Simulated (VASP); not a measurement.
Computed with PBE GGA, VASP's PBE PAW potentials (set 64) (plane waves; VASP).

The input files of a VASP run:

**KPOINTS**
```
k-points along high-symmetry lines
12
Line-mode
Reciprocal
  0.000000   0.000000   0.000000 ! GAMMA
  0.000000   0.500000   0.000000 ! X

  0.000000   0.500000   0.000000 ! X
  0.500000   0.500000   0.000000 ! M

  0.500000   0.500000   0.000000 ! M
  0.000000   0.000000   0.000000 ! GAMMA

  0.000000   0.000000   0.000000 ! GAMMA
  0.500000   0.500000   0.500000 ! R

  0.500000   0.500000   0.500000 ! R
  0.000000   0.500000   0.000000 ! X

  0.500000   0.500000   0.500000 ! R
  0.500000   0.500000   0.000000 ! M

  0.500000   0.500000   0.000000 ! M
  0.500000   0.000000   0.000000 ! X_1
```

### INCAR
```
ALGO = Normal
EDIFF = 1E-7
ENCUT = 400
GGA = PE
ICHARG = 11
ISMEAR = 0
LASPH = T
LCHARG = F
LMAXMIX = 4
LORBIT = 11
LREAL = F
LWAVE = F
NELM = 100
PREC = Accurate
SIGMA = 0.05
SYSTEM = FeS2
```

POSCAR:
```
FeS2
1
    5.4012363228     0.0000000000     0.0000000000
    0.0000000000     5.4012363228     0.0000000000
    0.0000000000     0.0000000000     5.4012363228
Fe S
4 8
Direct
  0.0000000000   0.5000000000   0.5000000000
  0.5000000000   0.0000000000   0.5000000000
  0.0000000000   0.0000000000   0.0000000000
  0.5000000000   0.5000000000   0.0000000000
  0.6169058922   0.8830941078   0.1169058922
  0.1169058922   0.6169058922   0.8830941078
  0.6169058922   0.6169058922   0.6169058922
  0.3830941078   0.3830941078   0.3830941078
  0.8830941078   0.1169058922   0.6169058922
  0.8830941078   0.3830941078   0.1169058922
  0.1169058922   0.8830941078   0.3830941078
  0.3830941078   0.1169058922   0.8830941078
```

POTCAR, in this order: Fe S (PBE.64 set). Program: vasp_std. Read from the step before: CHGCAR.

What VASP printed:

File OUTCAR:
```
 ion  position               nearest neighbor table
   1  0.000  0.500  0.500-   6 2.25   7 2.25   8 2.25   9 2.25  10 2.25  11 2.25
   2  0.500  0.000  0.500-   5 2.25   7 2.25   8 2.25   9 2.25  11 2.25  12 2.25
   3  0.000  0.000  0.000-   5 2.25   6 2.25   9 2.25  10 2.25  11 2.25  12 2.25
   4  0.500  0.500  0.000-   5 2.25   6 2.25   7 2.25   8 2.25  10 2.25  12 2.25
   5  0.617  0.883  0.117-  12 2.19   3 2.25   4 2.25   2 2.25
   6  0.117  0.617  0.883-  10 2.19   3 2.25   4 2.25   1 2.25
   7  0.617  0.617  0.617-   8 2.19   2 2.25   4 2.25   1 2.25
   8  0.383  0.383  0.383-   7 2.19   2 2.25   4 2.25   1 2.25
   9  0.883  0.117  0.617-  11 2.19   2 2.25   3 2.25   1 2.25
  10  0.883  0.383  0.117-   6 2.19   3 2.25   4 2.25   1 2.25
  11  0.117  0.883  0.383-   9 2.19   2 2.25   3 2.25   1 2.25
  12  0.383  0.117  0.883-   5 2.19   3 2.25   4 2.25   2 2.25
  LATTYP: Found a simple cubic cell.
 ALAT       =     5.4012363228
 Subroutine PRICEL returns:
 Original cell was already a primitive cell.
 Subroutine GETGRP returns: Found 24 space group operations
The static configuration has the point symmetry S_6 .
 The point group associated with its full space group is T_h .
The dynamic configuration has the point symmetry S_6 .
 Subroutine INISYM returns: Found 24 space group operations
   k-points           NKPTS =     84   k-points in BZ     NKDIM =     84   number of bands    NBANDS=     48
   number of dos      NEDOS =    301   number of ions     NIONS =     12
   total plane-waves  NPLWV =  46656
   dimension x,y,z NGX =    36 NGY =   36 NGZ =   36
   dimension x,y,z NGXF=    72 NGYF=   72 NGZF=   72
   ions per type =               4   8
   PREC   = accura    normal or accurate (medium, high low for compatibility)
   ISTART =      0    job   : 0-new  1-cont  2-samecut
   ICHARG =     11    charge: 1-file 2-atom 10-const
   ISPIN  =      1    spin polarized calculation?
   LNONCOLLINEAR =      F non collinear calculations
   LSORBIT =      F    spin-orbit coupling
   INIWAV =      1    electr: 0-lowe 1-rand  2-diag
   ENCUT  =  400.0 eV  29.40 Ry    5.42 a.u.   8.81  8.81  8.81*2*pi/ulx,y,z
   NELM   =    100;   NELMIN=  2; NELMDL= -5     # of ELM steps
   EDIFF  = 0.1E-06   stopping-criterion for ELM
   LREAL  =      F    real-space projection
   NLSPLINE    = F    spline interpolate recip. space projectors
...
```

File OSZICAR:
```
       N       E                     dE             d eps       ncg     rms          rms(c)
DAV:   1     0.681645956588E+03    0.68165E+03   -0.29557E+04  8064   0.144E+03
DAV:   2     0.264886483823E+02   -0.65516E+03   -0.63308E+03  8136   0.393E+02
DAV:   3    -0.661797415222E+02   -0.92668E+02   -0.86584E+02 11464   0.152E+02
DAV:   4    -0.722069921776E+02   -0.60273E+01   -0.59704E+01 11160   0.409E+01
DAV:   5    -0.724115906619E+02   -0.20460E+00   -0.20411E+00 11864   0.726E+00
DAV:   6    -0.724175452072E+02   -0.59545E-02   -0.59483E-02 11456   0.119E+00
DAV:   7    -0.724178480781E+02   -0.30287E-03   -0.30275E-03 12000   0.229E-01
DAV:   8    -0.724178635319E+02   -0.15454E-04   -0.15450E-04 11760   0.440E-02
DAV:   9    -0.724178645078E+02   -0.97585E-06   -0.97566E-06 10368   0.810E-03
DAV:  10    -0.724178645748E+02   -0.67051E-07   -0.67008E-07  7520   0.186E-03
   1 F= -.72417865E+02 E0= -.72417865E+02  d E =-.511345E-11
```

OUTCAR:
```
 val. band max:        7.9308377229   @ k =   0.0000   0.4545   0.0000

 cond. band min:       8.3787756076   @ k =   0.0000   0.0000   0.0000



 k-point     1 :       0.0000    0.0000    0.0000
  band No.  band energies     occupation
      1      -8.8864      2.00000
      2      -6.6679      2.00000
      3      -6.6679      2.00000
      4      -6.6679      2.00000
      5      -4.4292      2.00000
      6      -4.4292      2.00000
      7      -4.4292      2.00000
      8      -2.9349      2.00000
      9       1.3382      2.00000
     10       1.3382      2.00000
     11       1.3382      2.00000
     12       2.1348      2.00000
     13       2.1348      2.00000
     14       2.1348      2.00000
     15       2.9838      2.00000
     16       2.9838      2.00000
     17       3.0274      2.00000
     18       3.0274      2.00000
     19       3.0274      2.00000
     20       3.3835      2.00000
     21       4.1696      2.00000
     22       4.1696      2.00000
     23       4.1696      2.00000
     24       4.5106      2.00000
     25       4.5106      2.00000
     26       5.5353      2.00000
     27       5.5353      2.00000
     28       5.5353      2.00000
     29       6.8959      2.00000
     30       6.8959      2.00000
     31       6.8959      2.00000
     32       7.4274      2.00000
     33       7.4274      2.00000
     34       7.5900      2.00000
     35       7.5900      2.00000
     36       7.5900      2.00000
     37       7.6390      2.00000
     38       7.6390      2.00000
     39       7.6390      2.00000
     40       7.8762      2.00000
     41       8.3788      0.00000
     42       9.4599      0.00000
     43       9.4599      0.00000
     44       9.4600      0.00000
     45      10.9980      0.00000
     46      11.0014      0.00000
     47      11.0067      0.00000
     48      11.2737      0.00000

 k-point     2 :       0.0000    0.0455    0.0000
  band No.  band energies     occupation
      1      -8.8785      2.00000
...
```

The density is held fixed in this step, so its total energy and stress have no physical meaning.

The compound is FeS2 in the pyrite structure. It was relaxed first. The run is not spin-polarised, so no magnetic state was tried.
